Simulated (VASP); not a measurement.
Here is a VASP 6.6.1 calculation.

POSCAR

```
Li2CrCdS4
1.0
    4.3378894500      4.4028507800      0.0000000000
    4.3378894500     -4.4028507800      0.0000000000
    4.3445259700      0.0000000000     -4.3703886500
Cd Cr Li S
1 1 2 4
Direct
    0.0054000000      0.9946000000      0.5000000000
    0.2550500000      0.7449500000      0.0000000000
    0.7966000000      0.2034000000      0.0000000000
    0.5373000000      0.4627000000      0.5000000000
    0.6156000000      0.8502000000      0.9741000000
    0.1498000000      0.3844000000      0.0259000000
    0.3335000000      0.0803000000      0.5618000000
    0.9197000000      0.6665000000      0.4382000000
```

The input INCAR.step1:

```
SYSTEM = Li2CrCdS4
ALGO = Normal
EDIFF = 1E-4
ENCUT = 520
GGA = PE
ISMEAR = -1
LASPH = .True.
LCHARG = .False.
LREAL = .False.
LWAVE = .True.
NBANDS = 37
NELM = 100
PREC = Accurate
SIGMA = 0.1
```

INCAR.step2

```
SYSTEM = Li2CrCdS4
ALGO = Normal
EDIFF = 1E-7
ENCUT = 520
ISIF = 2
ISMEAR = -1
ISTART = 1
LASPH = .True.
LCHARG = .True.
LELF = .True.
LMIXTAU = .True.
LREAL = .False.
LVHAR = .True.
LWAVE = .False.
METAGGA = R2SCAN
NBANDS = 37
NELM = 100
PREC = Accurate
SIGMA = 0.1
```

The input KPOINTS:

```
k-points
0
Gamma
  4 4 4
  0 0 0
```

Potentials or basis: VASP PAW PBE potentials, release 64 (Cd, Cr_pv, Li_sv, S).

Command:

```bash
$ cat potpaw_PBE.64/Cd/POTCAR potpaw_PBE.64/Cr_pv/POTCAR potpaw_PBE.64/Li_sv/POTCAR potpaw_PBE.64/S/POTCAR > POTCAR
$ cp INCAR.step1 INCAR
$ mpirun -np 1 vasp_std > vasp.out
$ cp INCAR.step2 INCAR
$ mpirun -np 1 vasp_std > vasp.out
```

**Question.** Estimate the band gap on the k mesh.

**Answer.** None (metal or under the smearing width).

**Question.** Estimate the largest force.

**Answer.** 2.378 eV/Å.

Forces on the atoms (eV/Å):
```
Cd   0.000 -0.041  0.000
Cr   0.000 -0.065  0.000
Li   0.000 -0.157  0.000
Li   0.000 -0.262  0.000
S   -0.760 -1.162 -1.790
S    0.760 -1.162  1.790
S    1.710  1.425 -0.839
S   -1.710  1.425  0.839
```

Caveat: the PAW data sets were made with another functional, which shifts forces and pressure a little; the run has no spin polarisation. With open d or f shells a metallic result of r2SCAN can be an artefact of self-interaction; +U or a hybrid may open a gap.

The r2SCAN single point behind this (8 atoms in its input) took 10 min (wall time) on one MPI rank of Intel Xeon Platinum 8488C (Sapphire Rapids). The host was shared with other jobs, which can slow a run.
